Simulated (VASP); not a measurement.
Wanted: the native input for a VASP 6.6.1 run.

```
Task                   : single point
Functional             : PBEsol
Potentials or basis    : VASP PAW PBE potentials, release 64 (Zn, Li_sv)
Cutoff                 : 520 eV
k mesh                 : 2 × 2 × 2
Occupations            : fermi-dirac, width 0.05 eV
Spin                   : no spin polarisation
Dipole correction      : no
Further INCAR settings : ALGO = Fast; EDIFF = 1e-06; NBANDS = 86
```

The structure of LiZn12 (a cell with a defect) lies in POSCAR:

```
LiZn12
1.0
    5.3200000000      0.0000000000      0.0000000000
   -3.9900000000      6.9108830000      0.0000000000
    0.0000000000      0.0000000000      4.9369600000
Zn Li
12 1
Direct
   -0.0967627522     -0.0511222661     -0.1013984314
    0.1126479426      0.1675907406      0.2744401413
   -0.0525011578      0.3796475790     -0.0015394089
    0.2307913037      0.5179222395      0.4920841976
    0.1035792090      0.7305868150      0.1703679997
    0.2502199012      0.9525989660      0.5752527871
    0.4898674286      0.0529310075      0.0787124060
    0.7413260761      0.1853019361      0.5953258686
    0.3612543277      0.2813967477     -0.2302226471
    0.8666973605      0.6133659042      0.7160276770
    0.4595386998      0.6252746574     -0.0071096383
    0.6793027649      0.8319776214      0.3877689914
    0.6009523734      0.4069089290      0.2515515621
```

The cell was built by a generator and needn't be a form met in nature.

These files were run (other wordings do the same):

INCAR

```
ALGO = Fast
EDIFF = 1E-6
ENCUT = 520
GGA = PS
ISIF = 2
ISMEAR = -1
LASPH = T
LCHARG = F
LREAL = F
LWAVE = F
NBANDS = 86
NELM = 60
PREC = Accurate
SIGMA = 0.05
```

KPOINTS

```
k-points
0
Gamma
  2 2 2
```

Potentials or basis: VASP PAW PBE potentials, release 64 (Zn, Li_sv).

Command:

```console
$ cat potpaw_PBE.64/Zn/POTCAR potpaw_PBE.64/Li_sv/POTCAR > POTCAR
$ mpirun -np 1 vasp_std > vasp.out
```

Results of the run:

- Largest force: 0.936 eV/Å
- Band gap on the k mesh: none (metal or under the smearing width)

Caveat: the k mesh is coarse (spacing up to 0.68 Å⁻¹), so the values aren't converged; the PAW data sets were made with another functional, which shifts forces and pressure a little.

Run time: 16 min on 1 thread of AMD EPYC 7R13 Processor (Zen 3), with other jobs on the host, peak memory 0.31 GiB.
